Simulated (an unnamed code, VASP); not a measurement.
**SnGe in two plane-wave programs**

Aim: how closely do two programs agree when they are given the same cell, functional and k mesh? The cell is generated by rule, not measured, and may not be a known phase. The cell is taken from a series of runs on this material, whose earlier steps may have relaxed, scaled, displaced or heated it; both programs get it as it stands.

Method: plane waves, with VASP 6.6.1 beside it; LDA, in the unnamed code.

The structure was built from a prototype and need not be the compound's stable phase.

### Step 1. The starting structure

Symmetry: P6_3mc, No. 186, hexagonal system. The conventional cell has a = 4.268 Å, b = 4.268 Å, c = 7.027 Å, α = 90.00°, β = 90.00°, γ = 120.00°. Nearest to Ge lie 4 Sn at 2.62 to 2.63 Å. Sn has 4 Ge at 2.62 to 2.63 Å nearest. Farther neighbours are not listed.

Structure file:

```xyz
4
Lattice="4.2680 0.0000 0.0000 -2.1340 3.6962 0.0000 0.0000 0.0000 7.0269" Properties=species:S:1:pos:R:3 pbc="T T T"
Ge    0.0000    2.4641    0.0019
Ge    2.1340    1.2321    3.5154
Sn    0.0000    2.4641    2.6332
Sn    2.1340    1.2321    6.1467
```

### Step 2. VASP: zone-centre phonons, LDA

Second derivatives magnify differences that forces hide, and they need a tight electronic threshold.

Lines of VASP's logs that name or quote its potential files are left out.

Contents of INCAR:

```
SYSTEM = SnGe
PREC = Accurate
ENCUT = 500
EDIFF = 1E-08
NELM = 120
ISMEAR = 1
SIGMA = 0.15
LREAL = .FALSE.
ALGO = Normal
GGA = CA
NBANDS = 34
LORBIT = 11
LWAVE = .FALSE.
LCHARG = .FALSE.
ISIF = 2
IBRION = 8
LASPH = .TRUE.
GGA_COMPAT = .FALSE.
KPAR = 2
```

Contents of POSCAR:

```
SnGe
1.0
    4.2680191662     -0.0000029401      0.0000000000
   -2.1340070369      3.6962144918      0.0000000000
    0.0000000000      0.0000000000      7.0269472293
Ge Sn
2 2
Direct
    0.3333333333      0.6666666667      0.0002705026
    0.6666666667      0.3333333333      0.5002705026
    0.3333333333      0.6666666667      0.3747294974
    0.6666666667      0.3333333333      0.8747294974
```

Contents of KPOINTS:

```
Automatic mesh
0
Gamma
12 12 6
0 0 0
```

PAW data sets: Ge_d and Sn_d (LDA family, release 64).

Run with:

```console
> mpirun -np 2 vasp_std
```

Numbers of over 12 decimals in the logs are rounded to 6 here.

Log:

```text
[banner, memory and clock lines left out]
running    2 mpi-ranks, on    1 nodes
 distrk:  each k-point on    1 cores,    2 groups
 distr:  one band on    1 cores,    1 groups

 POSCAR found type information on POSCAR GeSn
 POSCAR found :  2 types and       4 ions
 LDA part: xc-table for (Slater(with rela. corr.)+CA(PZ))
 , standard interpolation
 POSCAR, INCAR and KPOINTS ok, starting setup
 FFT: planning ... GRIDC
 FFT: planning ... GRID_SOFT
 FFT: planning ... GRID
 WAVECAR not read
 entering main loop
       N       E                     dE             d eps       ncg     rms          rms(c)
DAV:   1     0.520460020237E+03    0.52046E+03   -0.28761E+04  5704   0.347E+03
DAV:   2     0.776933155661E+02   -0.44277E+03   -0.43560E+03  5168   0.756E+02
DAV:   3    -0.140360128332E+02   -0.91729E+02   -0.90775E+02  5860   0.234E+02
DAV:   4    -0.194176675299E+02   -0.53817E+01   -0.53718E+01  5918   0.646E+01
DAV:   5    -0.195429322157E+02   -0.12526E+00   -0.12524E+00  6430   0.105E+01    0.487E+00
DAV:   6    -0.192543590995E+02    0.28857E+00   -0.28987E-01  6622   0.454E+00    0.275E+00
DAV:   7    -0.191494366015E+02    0.10492E+00   -0.25963E-01  5544   0.326E+00    0.372E-01
DAV:   8    -0.191480124482E+02    0.14242E-02   -0.27088E-02  5894   0.204E+00    0.125E-01
DAV:   9    -0.191483702305E+02   -0.35778E-03   -0.30488E-03  6178   0.484E-01    0.690E-02
DAV:  10    -0.191484133474E+02   -0.43117E-04   -0.50882E-04  6818   0.298E-01    0.224E-02
DAV:  11    -0.191484051492E+02    0.81981E-05   -0.10952E-04  6200   0.157E-01    0.701E-03
DAV:  12    -0.191484042357E+02    0.91359E-06   -0.25187E-05  7064   0.609E-02    0.221E-03
DAV:  13    -0.191484044938E+02   -0.25819E-06   -0.25200E-06  5630   0.195E-02    0.172E-03
DAV:  14    -0.191484044812E+02    0.12620E-07   -0.26631E-07  6900   0.629E-03    0.310E-04
DAV:  15    -0.191484044853E+02   -0.40673E-08   -0.49176E-08  5252   0.196E-03
   1 F= -.19148404E+02 E0= -.19148558E+02  d E =0.460303E-03
 Linear response reoptimize wavefunctions to high precision
DAV:   1    -0.191484044853E+02    0.25466E-10   -0.23539E-09  2936   0.654E-04
DAV:   2    -0.191484044853E+02   -0.76398E-10   -0.38731E-10  2820   0.195E-04
 Linear response DOF=           4
 Linear response progress:
  Degree of freedom:   1/  4
       N       E                     dE             d eps       ncg     rms          rms(c)
RMM:   1    -0.189738683372E+00   -0.18974E+00    0.84115E+00 42784   0.365E+01
RMM:   2    -0.197635110387E+00   -0.78964E-02   -0.15585E-02 51157   0.799E-01    0.683E-02
RMM:   3    -0.197785901092E+00   -0.15079E-03   -0.17774E-03 56130   0.254E-01    0.396E-02
RMM:   4    -0.197778827533E+00    0.70736E-05   -0.29660E-05 57203   0.959E-02    0.633E-03
RMM:   5    -0.197820233968E+00   -0.41406E-04    0.45717E-06 55757   0.329E-02    0.318E-03
RMM:   6    -0.197846099268E+00   -0.25865E-04    0.25646E-05 56093   0.123E-02    0.687E-04
RMM:   7    -0.197846188765E+00   -0.89497E-07    0.35049E-05 54835   0.534E-03    0.485E-04
RMM:   8    -0.197848888984E+00   -0.27002E-05    0.23681E-05 57418   0.245E-03    0.793E-05
RMM:   9    -0.197849735099E+00   -0.84611E-06    0.10695E-05 57893   0.116E-03    0.713E-05
RMM:  10    -0.197850879328E+00   -0.11442E-05    0.50347E-06 58579   0.620E-04    0.122E-05
RMM:  11    -0.197851050269E+00   -0.17094E-06    0.31459E-06 57398   0.321E-04    0.195E-05
RMM:  12    -0.197851286276E+00   -0.23601E-06    0.20507E-06 57972   0.179E-04    0.807E-06
RMM:  13    -0.197851408139E+00   -0.12186E-06    0.12110E-06 57338   0.105E-04    0.238E-06
RMM:  14    -0.197851458846E+00   -0.50708E-07    0.84215E-07 58422   0.619E-05    0.234E-06
RMM:  15    -0.197851509055E+00   -0.50208E-07    0.45569E-07 57282   0.404E-05    0.370E-07
RMM:  16    -0.197851525447E+00   -0.16392E-07    0.29240E-07 56110   0.264E-05    0.116E-07
RMM:  17    -0.197851535209E+00   -0.97620E-08    0.15761E-07 50013   0.188E-05    0.767E-07
RMM:  18    -0.197851540238E+00   -0.50297E-08    0.11276E-07 46355   0.146E-05    0.968E-07
RMM:  19    -0.197851545780E+00   -0.55417E-08    0.68735E-08 45064   0.122E-05    0.885E-07
 first order change of Fermi-energy  -0.12595E-04
 force on displaced ion       1 direction 1 :  -9.095  -0.000  -0.000
 Linear response progress:
  Degree of freedom:   2/  4
       N       E                     dE             d eps       ncg     rms          rms(c)
RMM:   1    -0.197999479701E+00   -0.19800E+00    0.84235E+00  9719   0.367E+01
RMM:   2    -0.205572541920E+00   -0.75731E-02   -0.17147E-02 11809   0.981E-01    0.696E-02
RMM:   3    -0.205507314315E+00    0.65228E-04   -0.33749E-04 11830   0.334E-01    0.394E-02
RMM:   4    -0.205661023081E+00   -0.15371E-03   -0.70878E-04 12124   0.140E-01    0.108E-02
RMM:   5    -0.205674873224E+00   -0.13850E-04   -0.40481E-04 12684   0.590E-02    0.361E-03
RMM:   6    -0.205603306226E+00    0.71567E-04    0.47022E-04 12234   0.282E-02    0.244E-03
RMM:   7    -0.205654525279E+00   -0.51219E-04    0.92635E-05 12589   0.123E-02    0.787E-04
RMM:   8    -0.205676586510E+00   -0.22061E-04   -0.11960E-04 13060   0.623E-03    0.459E-04
RMM:   9    -0.205671826056E+00    0.47605E-05   -0.58120E-05 12445   0.268E-03    0.127E-04
RMM:  10    -0.205663651034E+00    0.81750E-05    0.27123E-05 13550   0.143E-03    0.501E-05
RMM:  11    -0.205666694648E+00   -0.30436E-05   -0.28735E-06 13267   0.675E-04    0.342E-05
RMM:  12    -0.205667002907E+00   -0.30826E-06   -0.47738E-06 12397   0.381E-04    0.112E-05
RMM:  13    -0.205666731072E+00    0.27183E-06   -0.12427E-06 13365   0.199E-04    0.133E-05
RMM:  14    -0.205666454241E+00    0.27683E-06    0.22257E-06 13134   0.116E-04    0.464E-06
RMM:  15    -0.205666677829E+00   -0.22359E-06   -0.67213E-07 12062   0.688E-05    0.104E-05
RMM:  16    -0.205666652976E+00    0.24853E-07   -0.31528E-09 13584   0.414E-05    0.657E-06
RMM:  17    -0.205666678262E+00   -0.25286E-07   -0.26368E-07 13331   0.278E-05    0.409E-06
RMM:  18    -0.205666668770E+00    0.94924E-08   -0.17489E-08 13392   0.200E-05    0.177E-06
 first order change of Fermi-energy   0.10575E+01
 force on displaced ion       1 direction 3 :  -0.000  -0.000 -10.415
 Linear response progress:
  Degree of freedom:   3/  4
       N       E                     dE             d eps       ncg     rms          rms(c)
RMM:   1    -0.216045826657E+00   -0.21605E+00    0.66721E-01 35532   0.807E+00
RMM:   2    -0.221688448640E+00   -0.56426E-02   -0.24226E-02 48554   0.110E+00    0.935E-02
RMM:   3    -0.221866103552E+00   -0.17765E-03   -0.41258E-03 54512   0.512E-01    0.342E-02
RMM:   4    -0.221873631923E+00   -0.75284E-05   -0.10966E-03 56969   0.258E-01    0.196E-02
RMM:   5    -0.221843283336E+00    0.30349E-04   -0.23661E-04 56751   0.123E-01    0.793E-03
RMM:   6    -0.221853929748E+00   -0.10646E-04   -0.40419E-05 58869   0.662E-02    0.480E-03
RMM:   7    -0.221871099337E+00   -0.17170E-04   -0.27353E-05 58157   0.319E-02    0.202E-03
RMM:   8    -0.221875057046E+00   -0.39577E-05   -0.17398E-05 58431   0.166E-02    0.135E-03
RMM:   9    -0.221876147976E+00   -0.10909E-05   -0.72050E-06 59518   0.868E-03    0.968E-04
RMM:  10    -0.221879373162E+00   -0.32252E-05   -0.53014E-06 57698   0.472E-03    0.137E-04
RMM:  11    -0.221878410007E+00    0.96315E-06   -0.29132E-06 58256   0.240E-03    0.442E-04
RMM:  12    -0.221878590158E+00   -0.18015E-06   -0.21378E-06 59230   0.126E-03    0.444E-04
RMM:  13    -0.221878504567E+00    0.85591E-07   -0.12793E-06 60885   0.669E-04    0.494E-04
RMM:  14    -0.221878981902E+00   -0.47733E-06   -0.75881E-07 55540   0.356E-04    0.372E-04
RMM:  15    -0.221879460204E+00   -0.47830E-06   -0.71319E-07 53397   0.200E-04    0.296E-04
RMM:  16    -0.221879881419E+00   -0.42122E-06   -0.14272E-07 57299   0.103E-04    0.179E-04
RMM:  17    -0.221880117880E+00   -0.23646E-06   -0.19140E-07 55844   0.632E-05    0.107E-04
RMM:  18    -0.221880242071E+00   -0.12419E-06   -0.76541E-08 58139   0.390E-05    0.734E-05
RMM:  19    -0.221880355525E+00   -0.11345E-06   -0.50101E-08 55306   0.291E-05    0.424E-05
RMM:  20    -0.221880454366E+00   -0.98841E-07   -0.49440E-08 58277   0.264E-05    0.107E-05
RMM:  21    -0.221880483512E+00   -0.29147E-07   -0.31301E-08 55650   0.178E-05    0.213E-06
RMM:  22    -0.221880491224E+00   -0.77115E-08   -0.12381E-08 55422   0.138E-05    0.785E-07
 first order change of Fermi-energy  -0.13011E-05
 force on displaced ion       3 direction 1 :  -9.179  -0.000  -0.000
 Linear response progress:
  Degree of freedom:   4/  4
       N       E                     dE             d eps       ncg     rms          rms(c)
RMM:   1    -0.227919446280E+00   -0.22792E+00    0.68668E-01  7886   0.865E+00
RMM:   2    -0.233220783202E+00   -0.53013E-02   -0.33101E-02 11087   0.154E+00    0.949E-02
RMM:   3    -0.233323998064E+00   -0.10321E-03   -0.76685E-03 11405   0.683E-01    0.367E-02
RMM:   4    -0.233171765493E+00    0.15223E-03   -0.31464E-03 12032   0.334E-01    0.198E-02
RMM:   5    -0.233101183482E+00    0.70582E-04   -0.20329E-03 12377   0.165E-01    0.890E-03
RMM:   6    -0.233009036147E+00    0.92147E-04   -0.83190E-04 12347   0.888E-02    0.451E-03
RMM:   7    -0.232991435369E+00    0.17601E-04   -0.47608E-04 13000   0.447E-02    0.269E-03
RMM:   8    -0.232964149056E+00    0.27286E-04   -0.89145E-05 12056   0.228E-02    0.912E-04
RMM:   9    -0.232966930947E+00   -0.27819E-05   -0.84967E-05 13153   0.114E-02    0.746E-04
RMM:  10    -0.232961637035E+00    0.52939E-05   -0.15488E-05 12644   0.625E-03    0.442E-04
RMM:  11    -0.232963040771E+00   -0.14037E-05   -0.10254E-05 12302   0.341E-03    0.710E-05
RMM:  12    -0.232962512915E+00    0.52786E-06   -0.44222E-06 12886   0.180E-03    0.147E-04
RMM:  13    -0.232963232405E+00   -0.71949E-06   -0.43677E-06 13269   0.965E-04    0.543E-05
RMM:  14    -0.232963452378E+00   -0.21997E-06   -0.14355E-06 12574   0.542E-04    0.176E-05
RMM:  15    -0.232963131723E+00    0.32065E-06   -0.50899E-07 12751   0.282E-04    0.586E-05
RMM:  16    -0.232963294270E+00   -0.16255E-06   -0.24018E-07 13148   0.163E-04    0.281E-05
RMM:  17    -0.232963339414E+00   -0.45144E-07   -0.23577E-07 12670   0.940E-05    0.339E-05
RMM:  18    -0.232963587114E+00   -0.24770E-06   -0.11571E-07 11837   0.629E-05    0.163E-05
RMM:  19    -0.232963511535E+00    0.75579E-07   -0.61594E-08 13481   0.383E-05    0.113E-06
RMM:  20    -0.232963507363E+00    0.41723E-08   -0.33992E-08 12656   0.262E-05    0.257E-06
 first order change of Fermi-energy  -0.10575E+01
 force on displaced ion       3 direction 3 :  -0.000   0.000 -10.647
 Linear response finished
```

OUTCAR, selected parts (step 2):

```text
ion  position               nearest neighbor table
   1  0.333  0.667  0.000-   4 2.62   4 2.62   4 2.62   3 2.63
   2  0.667  0.333  0.500-   3 2.62   3 2.62   3 2.62   4 2.63
   3  0.333  0.667  0.375-   2 2.62   2 2.62   2 2.62   1 2.63
   4  0.667  0.333  0.875-   1 2.62   1 2.62   1 2.62   2 2.63

  LATTYP: Found a hexagonal cell.
 ALAT       =     4.2680191662
 C/A-ratio  =     1.6464188551

 Subroutine GETGRP returns: Found 12 space group operations
 (whereof  6 operations were pure point group operations)

The static configuration has the point symmetry C_3v.
 The point group associated with its full space group is C_6v.

 Found     76 irreducible k-points:

   k-points           NKPTS =     76   k-points in BZ     NKDIM =     76   number of bands    NBANDS=     34

   dimension x,y,z NGX =    32 NGY =   32 NGZ =   54
   dimension x,y,z NGXF=    64 NGYF=   64 NGZF=  108

   ENCUT  =  500.0 eV  36.75 Ry    6.06 a.u.   7.78  7.78 12.81*2*pi/ulx,y,z

   NELECT =      56.0000    total number of electrons

 k-points in reciprocal lattice and weights: Automatic mesh
   0.00000000  0.00000000  0.00000000       0.001
   0.08333333  0.00000000  0.00000000       0.007
   0.16666667  0.00000000  0.00000000       0.007
   0.25000000  0.00000000  0.00000000       0.007
   0.33333333  0.00000000  0.00000000       0.007
   0.41666667 -0.00000000  0.00000000       0.007
   0.50000000  0.00000000  0.00000000       0.003
   0.08333333  0.08333333  0.00000000       0.007
   0.16666667  0.08333333  0.00000000       0.014
[...]
0.33333333  0.25000000  0.50000000       0.014
   0.33333333  0.33333333  0.50000000       0.002

 average (electrostatic) potential at core
       1 -74.6886       2 -74.6886       3-101.4948       4-101.4948

  Total        0.0148666      0.0148666      0.0143215     -0.0000000      0.0000000      0.0000000
  in kB        0.2148677      0.2148677      0.2069896     -0.0000000      0.0000000      0.0000000
  external PRESSURE =       0.2122417 kB  Pullay stress =       0.0000000 kB

  energy-cutoff  :      500.00
  volume of cell :      110.85
      direct lattice vectors                 reciprocal lattice vectors
     4.268019166 -0.000002940  0.000000000     0.234300822  0.135273427  0.000000000
    -2.134007037  3.696214492  0.000000000     0.000000186  0.270547177  0.000000000
     0.000000000  0.000000000  7.026947229     0.000000000  0.000000000  0.142309308

 POSITION                                       TOTAL-FORCE (eV/Angst)
 -----------------------------------------------------------------------------------
      0.00000      2.46414      0.00190         0.000000      0.000000      0.000607
      2.13401      1.23207      3.51537        -0.000000     -0.000000      0.000607
      0.00000      2.46414      2.63320        -0.000000     -0.000000     -0.000607
      2.13401      1.23207      6.14668        -0.000000     -0.000000     -0.000607
 -----------------------------------------------------------------------------------
    total drift:                               -0.000000     -0.000000     -0.000137

 Eigenvectors and eigenvalues of the dynamical matrix
 ----------------------------------------------------

   1 f  =    7.191247 THz    45.183937 2PiTHz  239.874176 cm-1    29.740594 meV
             X         Y         Z           dx          dy          dz
      0.000002  2.464142  0.001901    -0.000000    0.000000   -0.557402
      2.134010  1.232070  3.515374    -0.000000    0.000000   -0.557402
      0.000002  2.464142  2.633204     0.000000   -0.000000    0.435090
      2.134010  1.232070  6.146678     0.000000   -0.000000    0.435090

   2 f  =    7.153885 THz    44.949184 2PiTHz  238.627914 cm-1    29.586077 meV
             X         Y         Z           dx          dy          dz
      0.000002  2.464142  0.001901    -0.556280    0.019796    0.000000
      2.134010  1.232070  3.515374    -0.556280    0.019796    0.000000
      0.000002  2.464142  2.633204     0.435799   -0.015508   -0.000000
      2.134010  1.232070  6.146678     0.435799   -0.015508   -0.000000

   3 f  =    7.153885 THz    44.949184 2PiTHz  238.627914 cm-1    29.586077 meV
             X         Y         Z           dx          dy          dz
      0.000002  2.464142  0.001901    -0.019796   -0.556280   -0.000000
      2.134010  1.232070  3.515374    -0.019796   -0.556280   -0.000000
      0.000002  2.464142  2.633204     0.015508    0.435799    0.000000
      2.134010  1.232070  6.146678     0.015508    0.435799    0.000000

   4 f  =    6.826781 THz    42.893929 2PiTHz  227.716895 cm-1    28.233284 meV
             X         Y         Z           dx          dy          dz
      0.000002  2.464142  0.001901     0.557868   -0.019868    0.000000
      2.134010  1.232070  3.515374    -0.557868    0.019868   -0.000000
      0.000002  2.464142  2.633204     0.433762   -0.015448   -0.000000
      2.134010  1.232070  6.146678    -0.433762    0.015448    0.000000

   5 f  =    6.826781 THz    42.893929 2PiTHz  227.716895 cm-1    28.233284 meV
             X         Y         Z           dx          dy          dz
      0.000002  2.464142  0.001901     0.019868    0.557868    0.000000
      2.134010  1.232070  3.515374    -0.019868   -0.557868    0.000000
      0.000002  2.464142  2.633204     0.015448    0.433762   -0.000000
      2.134010  1.232070  6.146678    -0.015448   -0.433762   -0.000000

   6 f  =    6.287286 THz    39.504182 2PiTHz  209.721280 cm-1    26.002113 meV
             X         Y         Z           dx          dy          dz
      0.000002  2.464142  0.001901    -0.000000    0.000000    0.673700
      2.134010  1.232070  3.515374     0.000000    0.000000   -0.673700
      0.000002  2.464142  2.633204    -0.000000   -0.000000   -0.214774
      2.134010  1.232070  6.146678     0.000000   -0.000000    0.214774

   7 f  =    4.765600 THz    29.943149 2PiTHz  158.963309 cm-1    19.708930 meV
             X         Y         Z           dx          dy          dz
      0.000002  2.464142  0.001901    -0.000000    0.000000    0.214774
      2.134010  1.232070  3.515374     0.000000   -0.000000   -0.214774
      0.000002  2.464142  2.633204    -0.000000   -0.000000    0.673700
      2.134010  1.232070  6.146678    -0.000000   -0.000000   -0.673700

   8 f  =    1.113735 THz     6.997805 2PiTHz   37.150212 cm-1     4.606037 meV
             X         Y         Z           dx          dy          dz
      0.000002  2.464142  0.001901    -0.433761    0.015501    0.000000
      2.134010  1.232070  3.515374     0.433761   -0.015501    0.000000
      0.000002  2.464142  2.633204     0.557866   -0.019936    0.000000
      2.134010  1.232070  6.146678    -0.557866    0.019936    0.000000

   9 f  =    1.113735 THz     6.997805 2PiTHz   37.150212 cm-1     4.606037 meV
             X         Y         Z           dx          dy          dz
      0.000002  2.464142  0.001901     0.015501    0.433761    0.000000
      2.134010  1.232070  3.515374    -0.015501   -0.433761    0.000000
      0.000002  2.464142  2.633204    -0.019936   -0.557866    0.000000
      2.134010  1.232070  6.146678     0.019936    0.557866    0.000000

  10 f/i=    0.005903 THz     0.037087 2PiTHz    0.196889 cm-1     0.024411 meV
             X         Y         Z           dx          dy          dz
      0.000002  2.464142  0.001901    -0.430983   -0.066441   -0.000000
      2.134010  1.232070  3.515374    -0.430983   -0.066441   -0.000000
      0.000002  2.464142  2.633204    -0.550133   -0.084810   -0.000000
      2.134010  1.232070  6.146678    -0.550133   -0.084810   -0.000000

  11 f/i=    0.005903 THz     0.037087 2PiTHz    0.196889 cm-1     0.024411 meV
             X         Y         Z           dx          dy          dz
      0.000002  2.464142  0.001901    -0.066441    0.430983    0.000000
      2.134010  1.232070  3.515374    -0.066441    0.430983    0.000000
      0.000002  2.464142  2.633204    -0.084810    0.550133    0.000000
      2.134010  1.232070  6.146678    -0.084810    0.550133    0.000000

  12 f/i=    0.006782 THz     0.042613 2PiTHz    0.226225 cm-1     0.028048 meV
             X         Y         Z           dx          dy          dz
      0.000002  2.464142  0.001901     0.000000   -0.000000    0.435090
      2.134010  1.232070  3.515374     0.000000   -0.000000    0.435090
      0.000002  2.464142  2.633204     0.000000   -0.000000    0.557402
      2.134010  1.232070  6.146678     0.000000   -0.000000    0.557402

 ELASTIC MODULI CONTR FROM IONIC RELAXATION (kBar)
 Direction    XX          YY          ZZ          XY          YZ          ZX
 --------------------------------------------------------------------------------
 XX        -245.5821     98.5200    132.1448      0.0000     -0.0000     -0.0000
 YY          98.5200   -245.5821    132.1448      0.0000      0.0000     -0.0000
 ZZ         132.1448    132.1448   -237.4812     -0.0000     -0.0000      0.0000
 XY           0.0000      0.0000     -0.0000   -172.0510      0.0000      0.0000
 YZ           0.0000      0.0000     -0.0000      0.0000    -66.1253      0.0000
 ZX          -0.0000      0.0000      0.0000      0.0000      0.0000    -89.4012
 --------------------------------------------------------------------------------
```

[end of part 1 of 2]

[Lines on the potential files, build, host, timing and source positions are cut from VASP's logs without a mark.]

[Logs are printed without paths, hosts, clocks, repeated set-up lines and the standing remarks that a program may print on its own settings, such as how far it seeks lower states.]

[Hosts, paths, dates, database ids (printed as entryN), source tags and the programs' standing remarks are cut or masked in the printed files.]

[VASP runs that did not converge can be left out without a line of their own.]
